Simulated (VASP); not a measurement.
Level of theory: PBE GGA, VASP's PBE PAW potentials (set 64) (plane waves; VASP).

Input for VASP

KPOINTS:
```
K-points
0
gamma
 4 4 4
```

**POSCAR**
```
Si
1.0
  0.0000000000   2.6788000000   2.6788000000
  2.6788000000   0.0000000000   2.6788000000
  2.6788000000   2.6788000000   0.0000000000
Si
2
Cartesian
  0.0000000000   0.0000000000   0.0000000000
  1.3394000000   1.3394000000   1.3394000000
```

**INCAR**
```
SYSTEM=Si
PREC=Normal; ENCUT=350; LREAL=.False.
LASPH=.True.; NBANDS=160
EDIFF=1E-8; NELM=1; ALGO=Exact
ISMEAR=0; SIGMA=0.01
GGA=PE
LWAVE=.True.; LCHARG=.False.
LOPTICS=.True.
```

POTCAR, in this order: Si_GW (PBE.64 set). Program: vasp_std. Read from the step before: WAVECAR.

Output

**OSZICAR**
```
       N       E                     dE             d eps       ncg     rms          rms(c)
DIA:   1    -0.106029655135E+02   -0.10603E+02    0.00000E+00     0   0.000E+00
   1 F= -.10602966E+02 E0= -.10602966E+02  d E =-.157945-166
 imaginary and real dielectric function
```

### OUTCAR
```


 plasma frequency squared (from intraband transitions) (eV^2)
  --------------------------------------------------------------------------------------
       0.000       0.000       0.000
       0.000       0.000       0.000
      -0.000       0.000       0.000

 plasma frequency squared (from interband transitions, int dw w eps(2)(w)) (eV^2)
  --------------------------------------------------------------------------------------
     357.790       0.000       0.000      -0.000       0.000       0.000
       0.000       0.000     357.790       0.000       0.000      -0.000
       0.000      -0.000       0.000       0.000     357.790       0.000
```
(Selected blocks of OUTCAR.)

### OUTCAR
```
 val. band max:        5.9125690258   @ k =   0.0000   0.0000   0.0000

 cond. band min:       6.5198960674   @ k =   0.5000   0.5000   0.0000



 k-point     1 :       0.0000    0.0000    0.0000
  band No.  band energies     occupation
      1      -6.3451      2.00000
      2       5.9126      2.00000
      3       5.9126      2.00000
      4       5.9126      2.00000
      5       8.4718      0.00000
      6       8.4718      0.00000
      7       8.4718      0.00000
      8       9.7496      0.00000
      9      13.6479      0.00000
     10      13.6479      0.00000
     11      14.0292      0.00000
     12      17.2798      0.00000
     13      17.2798      0.00000
     14      17.2798      0.00000
     15      21.5828      0.00000
     16      29.4869      0.00000
     17      29.4869      0.00000
     18      29.4869      0.00000
     19      30.6205      0.00000
     20      30.6205      0.00000
     21      32.6010      0.00000
     22      32.6010      0.00000
     23      32.6011      0.00000
     24      35.7298      0.00000
     25      35.7299      0.00000
     26      35.7299      0.00000
     27      41.6034      0.00000
     28      41.6035      0.00000
     29      41.6035      0.00000
     30      45.3715      0.00000
     31      45.4476      0.00000
     32      45.4476      0.00000
     33      47.3531      0.00000
     34      47.3531      0.00000
     35      49.4264      0.00000
     36      49.4264      0.00000
     37      49.4264      0.00000
     38      50.9700      0.00000
     39      50.9700      0.00000
     40      50.9700      0.00000
     41      51.7014      0.00000
     42      51.9479      0.00000
     43      51.9479      0.00000
     44      51.9479      0.00000
     45      52.0515      0.00000
     46      52.0515      0.00000
     47      52.0515      0.00000
     48      53.3729      0.00000
     49      53.3729      0.00000
     50      53.3729      0.00000
     51      57.5973      0.00000
     52      58.6861      0.00000
...
```

This step diagonalises the Hamiltonian once, starting from the orbitals of the step before, to get many empty bands. It doesn't iterate to self-consistency itself, so its total energy is only as good as the orbitals it reads.

The compound is Si in the diamond structure. This cell is one point of a volume scan, at 0.96 of the reference volume. The k-mesh is coarse (spacing up to 0.51 per Å, 2π included), so the numbers may not be converged in it.
